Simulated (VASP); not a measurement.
## WS2 (relaxed from the layer:2H-MoS2 structure): computed properties

Method: r2SCAN meta-GGA, VASP's PBE PAW potentials (set 64) (plane waves; VASP).

```yaml
space_group: P-6m2 (187)
cell: a = b = 3.1837 Å, c = 19.0941 Å, α = β = 90.00°, γ = 120.00°
band gap (over mesh and band path): 1.90 eV
smallest direct gap (over mesh and band path): 1.92 eV
band_edge_character: indirect, Γ to K
```

```
CELL_PARAMETERS angstrom
      3.18375     0.00000     0.00000
     -1.59187     2.75721     0.00000
      0.00000     0.00000    19.09414
ATOMIC_POSITIONS crystal
  W  0.66667 0.33333 0.50000
  S  0.33333 0.66667 0.41833
  S  0.33333 0.66667 0.58167
```

The cell holds vacuum, so volume and density refer to the whole cell. The cell holds a wide vacuum, so values per volume refer to the whole cell. Spin-orbit coupling is left out. It would split the valence band at K and lift its top above Γ, so the indirect gap here comes from leaving it out: the real WS2 monolayer has a direct gap at K.

The cell is a sheet with vacuum, built from a generated structure.
